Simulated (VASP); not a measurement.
# CuPd2F with PBE: from relaxation to properties, part 2 of 5

What structure does CuPd2F take at this level, and what are its properties? The cell is generated by rule, not measured, and may not be a known phase. Left out of this account: 1 further run (elastic: elastic constants of a metal on too coarse a mesh).

VASP 6.6.1, plane waves and PAW; the level of theory is named at each step.

Still holding for the runs below: This run has no spin polarisation, although Cu can carry a moment.

So far. Step 2 (Full relaxation (PBE)): It ends with forces that vanish by symmetry and a pressure of 0.02 GPa. The relaxed cell has a = 4.335, c = 3.764 Å (conventional setting).

## Step 3: Second relaxation

Level of this step: PBE, no spin polarisation; plane waves and PAW (Cu, Pd, F); invented cell (VASP).

A relaxation keeps the plane waves of the cell it began with, so it is repeated from the new cell, on a basis made for it. The mesh changes with the cell too.

INCAR reads:

```
SYSTEM = CuPd2F
PREC = Accurate
ENCUT = 520
EDIFF = 1E-06
NELM = 100
ISMEAR = 0
SIGMA = 0.05
LREAL = .FALSE.
ALGO = Normal
GGA = PE
LORBIT = 11
LWAVE = .FALSE.
LCHARG = .FALSE.
KPAR = 2
IBRION = 2
NSW = 60
ISIF = 3
EDIFFG = -0.01
```

POSCAR reads:

```
CuPd2F
1.0
    4.3348939608      0.0000000000      0.0000000000
   -2.1674469804      3.7541282947      0.0000000000
    0.0000000000      0.0000000000      3.7637083919
Cu Pd F
1 2 1
Direct
    0.0000000000      0.0000000000      0.5000000000
    0.3333333300      0.6666666700      0.0000000000
    0.6666666700      0.3333333300      0.0000000000
    0.0000000000      0.0000000000      0.0000000000
```

KPOINTS reads:

```
Automatic mesh
0
Gamma
6 6 6
0 0 0
```

PAW data sets: Cu, Pd and F (PBE family, release 64).

Started as:

```bash
$ mpirun -np 2 vasp_std
```

The log of the run:

```text
[... set-up lines as in an earlier step ...]
 entering main loop
       N       E                     dE             d eps       ncg     rms          rms(c)
DAV:   1     0.310842117345E+03    0.31084E+03   -0.18600E+04  1288   0.199E+03
DAV:   2     0.751628818938E+01   -0.30333E+03   -0.29004E+03  1456   0.414E+02
DAV:   3    -0.165343978603E+02   -0.24051E+02   -0.23168E+02  1644   0.117E+02
DAV:   4    -0.170863810997E+02   -0.55198E+00   -0.54596E+00  1477   0.172E+01
DAV:   5    -0.171056721139E+02   -0.19291E-01   -0.19290E-01  1762   0.325E+00    0.188E+01
DAV:   6    -0.259016630773E+02   -0.87960E+01   -0.10314E+02  1510   0.244E+02    0.179E+01
DAV:   7    -0.163263322812E+02    0.95753E+01   -0.19454E+01  1691   0.908E+01    0.868E+00
DAV:   8    -0.148975986683E+02    0.14287E+01   -0.39735E+00  1618   0.591E+01    0.409E+00
DAV:   9    -0.153418949211E+02   -0.44430E+00   -0.34086E+00  1895   0.728E+01    0.101E+01
DAV:  10    -0.147860165412E+02    0.55588E+00   -0.39731E+00  1760   0.398E+01    0.999E-01
DAV:  11    -0.148087510723E+02   -0.22735E-01   -0.30704E-01  1952   0.157E+01    0.239E+00
DAV:  12    -0.147477562629E+02    0.60995E-01   -0.74761E-02  1936   0.112E+01    0.102E+00
DAV:  13    -0.147334011091E+02    0.14355E-01   -0.25328E-02  1903   0.526E+00    0.430E-01
DAV:  14    -0.147321140288E+02    0.12871E-02   -0.31757E-03  1924   0.684E-01    0.335E-01
DAV:  15    -0.147309565429E+02    0.11575E-02   -0.77027E-04  1887   0.915E-01    0.204E-01
DAV:  16    -0.147304199744E+02    0.53657E-03   -0.61971E-04  1994   0.560E-01    0.954E-02
DAV:  17    -0.147302959931E+02    0.12398E-03   -0.31311E-04  1935   0.516E-01    0.126E-02
DAV:  18    -0.147302942093E+02    0.17837E-05   -0.32223E-05  1946   0.944E-02    0.642E-03
DAV:  19    -0.147302936680E+02    0.54130E-06   -0.76887E-07   742   0.269E-02
   1 F= -.14730294E+02 E0= -.14729269E+02  d E =-.147303E+02
 curvature:   0.00 expect dE= 0.000E+00 dE for cont linesearch  0.000E+00
 trial: gam= 0.00000 g(F)=  0.848E-44 g(S)=  0.731E+00 ort = 0.000E+00 (trialstep = 0.100E+01)
 search vector abs. value=  0.731E+00
 bond charge predicted
       N       E                     dE             d eps       ncg     rms          rms(c)
DAV:   1    -0.272011015462E+02   -0.12471E+02   -0.23800E+02  1574   0.257E+02    0.262E+01
DAV:   2    -0.157463976160E+02    0.11455E+02   -0.68586E+01  1584   0.107E+02    0.930E+00
DAV:   3    -0.156683444493E+02    0.78053E-01   -0.11723E+01  1531   0.885E+01    0.845E+00
DAV:   4    -0.151674284288E+02    0.50092E+00   -0.92660E-01  1762   0.298E+01    0.534E+00
DAV:   5    -0.149941218196E+02    0.17331E+00   -0.50586E-01  1936   0.279E+01    0.235E+00
DAV:   6    -0.149629867894E+02    0.31135E-01   -0.13676E-01  1810   0.646E+00    0.765E-01
DAV:   7    -0.149572479030E+02    0.57389E-02   -0.34758E-02  1942   0.404E+00    0.384E-01
DAV:   8    -0.149565194597E+02    0.72844E-03   -0.30953E-03  1824   0.813E-01    0.816E-02
DAV:   9    -0.149571000251E+02   -0.58057E-03   -0.15261E-03  1938   0.102E+00    0.278E-01
DAV:  10    -0.149565131674E+02    0.58686E-03   -0.14035E-03  1736   0.133E+00    0.427E-02
DAV:  11    -0.149565101596E+02    0.30078E-05   -0.21754E-04  1658   0.476E-01    0.687E-02
DAV:  12    -0.149564756715E+02    0.34488E-04   -0.34699E-05  1959   0.154E-01    0.261E-02
DAV:  13    -0.149564709380E+02    0.47335E-05   -0.32902E-06  1237   0.443E-02    0.187E-02
DAV:  14    -0.149564678419E+02    0.30961E-05   -0.35535E-06  1118   0.630E-02    0.445E-03
DAV:  15    -0.149564676608E+02    0.18113E-06   -0.12005E-06   823   0.125E-02
   2 F= -.14956468E+02 E0= -.14952852E+02  d E =-.226174E+00
[... from here on, the cycles between the ionic steps are left out ...]
   3 F= -.14979110E+02 E0= -.14976082E+02  d E =-.248816E+00
   4 F= -.14979093E+02 E0= -.14976022E+02  d E =-.248799E+00
   5 F= -.14997162E+02 E0= -.14993646E+02  d E =-.180692E-01
   6 F= -.15001056E+02 E0= -.14997321E+02  d E =-.219628E-01
   7 F= -.15001065E+02 E0= -.14997336E+02  d E =-.219721E-01
   8 F= -.15001054E+02 E0= -.14997335E+02  d E =-.219610E-01
   9 F= -.15001098E+02 E0= -.14997350E+02  d E =-.437732E-04
 trial-energy change:   -0.000044  1 .order   -0.000055   -0.000178    0.000068
 step:   0.7106(harm=  0.7787)  dis= 0.00000  next Energy=   -15.001110 (dE=-0.557E-04)
 bond charge predicted
       N       E                     dE             d eps       ncg     rms          rms(c)
DAV:   1    -0.150015156328E+02   -0.41796E-03   -0.69783E-03  1631   0.134E+00    0.161E-01
DAV:   2    -0.150014401938E+02    0.75439E-04   -0.37021E-03  1727   0.189E+00    0.163E-01
DAV:   3    -0.150012274218E+02    0.21277E-03   -0.23146E-03  1694   0.178E+00    0.106E-01
DAV:   4    -0.150011122104E+02    0.11521E-03   -0.28391E-04  1986   0.452E-01    0.253E-02
DAV:   5    -0.150011058165E+02    0.63939E-05   -0.10296E-05  1930   0.688E-02    0.149E-02
DAV:   6    -0.150011048425E+02    0.97402E-06   -0.25470E-06  1034   0.522E-02
  10 F= -.15001105E+02 E0= -.14997367E+02  d E =-.508550E-04
 curvature:  -0.38 expect dE=-0.402E-05 dE for cont linesearch -0.954E-07
 trial: gam= 0.04066 g(F)=  0.145E-43 g(S)=  0.107E-04 ort = 0.656E-05 (trialstep = 0.100E+01)
 search vector abs. value=  0.115E-04
 reached required accuracy - stopping structural energy minimisation
```

The job ended after 93 s (2 MPI ranks of Intel Xeon 6975P-C (Granite Rapids), shared host; peak memory 0.39 GiB; 3 min of CPU time).

OUTCAR, selected parts (step 3):

```text
  LATTYP: Found a hexagonal cell.
 ALAT       =     4.3348939608
 C/A-ratio  =     0.8682354000

The static configuration has the point symmetry D_6h.

 Found     28 irreducible k-points:

   k-points           NKPTS =     28   k-points in BZ     NKDIM =     28   number of bands    NBANDS=     23

   dimension x,y,z NGX =    32 NGY =   32 NGZ =   28
   dimension x,y,z NGXF=    64 NGYF=   64 NGZF=   56

   ENCUT  =  520.0 eV  38.22 Ry    6.18 a.u.   8.06  8.06  7.00*2*pi/ulx,y,z

   NELECT =      38.0000    total number of electrons

 E-fermi :   4.5728

 k-point     1 :       0.0000    0.0000    0.0000
  band No.  band energies     occupation
    ...
     16       3.7630      2.00000
     17       3.8146      2.00000
     18       3.8146      2.00000
     19       4.2765      2.00000
     20       4.2765      2.00000
     21      10.8848      0.00000
     22      10.8848      0.00000
     23      11.0546      0.00000

 k-point     2 :       0.1667   -0.0000    0.0000
  band No.  band energies     occupation
    ...
     16       3.7522      2.00000
     17       3.7627      2.00000
     18       3.9630      2.00000
     19       4.1412      2.00000
     20       4.2916      2.00000
     21       8.8839      0.00000
     22       9.8952      0.00000
     23      10.6398      0.00000

  Total        0.0042880      0.0042880     -0.0291888      0.0000000     -0.0000000      0.0000000
  in kB        0.1017434      0.1017434     -0.6925812      0.0000000     -0.0000000      0.0000000
  external PRESSURE =      -0.1630315 kB  Pullay stress =       0.0000000 kB

  energy-cutoff  :      520.00
  volume of cell :       67.52
      direct lattice vectors                 reciprocal lattice vectors
     4.584783400  0.000000000  0.000000000     0.218112812  0.125927491 -0.000000000
    -2.292391700  3.970538898 -0.000000000     0.000000000  0.251854981 -0.000000000
    -0.000000000  0.000000000  3.709263666     0.000000000  0.000000000  0.269595286

 POSITION                                       TOTAL-FORCE (eV/Angst)
 -----------------------------------------------------------------------------------
     -0.00000      0.00000      1.85463         0.000000     -0.000000      0.000000
     -0.00000      2.64703     -0.00000        -0.000000      0.000000      0.000000
      2.29239      1.32351     -0.00000         0.000000     -0.000000     -0.000000
      0.00000      0.00000      0.00000         0.000000     -0.000000      0.000000
 -----------------------------------------------------------------------------------
    total drift:                               -0.000000      0.000000      0.000000

  FREE ENERGIE OF THE ION-ELECTRON SYSTEM (eV)
  ---------------------------------------------------
  free  energy   TOTEN  =       -15.0011048425 eV

  energy  without entropy=      -14.9936293236  energy(sigma->0) =      -14.99736708

 total charge
# of ion       s       p       d       tot
------------------------------------------
    1        0.327   0.232   9.258   9.817
    2        0.351   0.200   8.614   9.165
    3        0.351   0.200   8.614   9.165
    4        1.758   4.324   0.000   6.082
--------------------------------------------------
tot          2.786   4.957  26.486  34.229

[... 2 parts as in an earlier step ...]

[... 7 further parts left out ...]
```

CONTCAR:

```
CuPd2F
   1.00000000000000
     4.5847834003085968    0.0000000000000000    0.0000000000000000
    -2.2923917001542984    3.9705388977893907   -0.0000000000000000
    -0.0000000000000000    0.0000000000000000    3.7092636660579572
  Cu              Pd              F
     1     2     1
Direct
     0.0000000000000000    0.0000000000000000    0.5000000000000000
     0.3333333300000021    0.6666666699999979    0.0000000000000000
     0.6666666699999979    0.3333333300000021    0.0000000000000000
     0.0000000000000000    0.0000000000000000    0.0000000000000000
```

The k-mesh is coarse for a metal.

Step by step:

| step | energy less that of the first step (eV) | largest force (eV/Å) | pressure (GPa) | volume (Å³) |
| --- | --- | --- | --- | --- |
| 1 | 0.0000 | 0.0000 | 10.63 | 61.25 |
| 2 | -0.2262 | 0.0000 | -3.37 | 70.65 |
| 3 | -0.2488 | 0.0000 | -0.65 | 68.12 |
| 4 | -0.2488 | 0.0000 | -0.93 | 68.29 |
| 5 | -0.2669 | 0.0000 | -0.44 | 67.77 |
| 6 | -0.2708 | 0.0000 | 0.13 | 67.39 |
| 7 | -0.2708 | 0.0000 | 0.16 | 67.41 |
| 8 | -0.2708 | 0.0000 | 0.14 | 67.42 |
| 9 | -0.2708 | 0.0000 | -0.09 | 67.57 |
| 10 | -0.2708 | 0.0000 | -0.02 | 67.52 |

```csv
"conventional cell, symmetrised",before,after,change
a (Å),4.335,4.585,+5.8 %
b (Å),4.335,4.585,+5.8 %
c (Å),3.764,3.709,-1.4 %
volume (Å³/atom),15.31,16.88,+10.2 %
```

The relaxed structure:

```
Cu Pd F
1.0
     4.58478    0.00000    0.00000
    -2.29239    3.97054    0.00000
     0.00000    0.00000    3.70926
Cu Pd F
1 2 1
Cartesian
  0.0000 0.0000 1.8546
  0.0000 2.6470 0.0000
  2.2924 1.3235 0.0000
  0.0000 0.0000 0.0000
```

This step gave:

| Item | Value |
| --- | --- |
| irreducible k-points | 28 |
| free energy (TOTEN) | -15.00 eV |
| energy at zero smearing | -15.00 eV |
| Fermi energy | 4.573 eV |
| pressure | -0.01630 GPa |
| SCF cycles over all ionic steps | 99 |

It ends with forces that vanish by symmetry and a pressure of -0.02 GPa.

(Part 2 of 5 ends here.)

[Lines on the potential files, build, host, timing and source positions are cut from VASP's logs without a mark.]

[Logs are printed without paths, hosts, clocks, repeated set-up lines and the standing remarks that a program may print on its own settings, such as how far it seeks lower states.]

[Hosts, paths, dates, database ids (printed as entryN), source tags and the programs' standing remarks are cut or masked in the printed files.]

[A measured line is paired with the nearest computed mode of its activity, which favours agreement.]

[In band tables of VASP the shares of atoms and orbitals are scaled to a sum of 1 inside the atoms' spheres.]
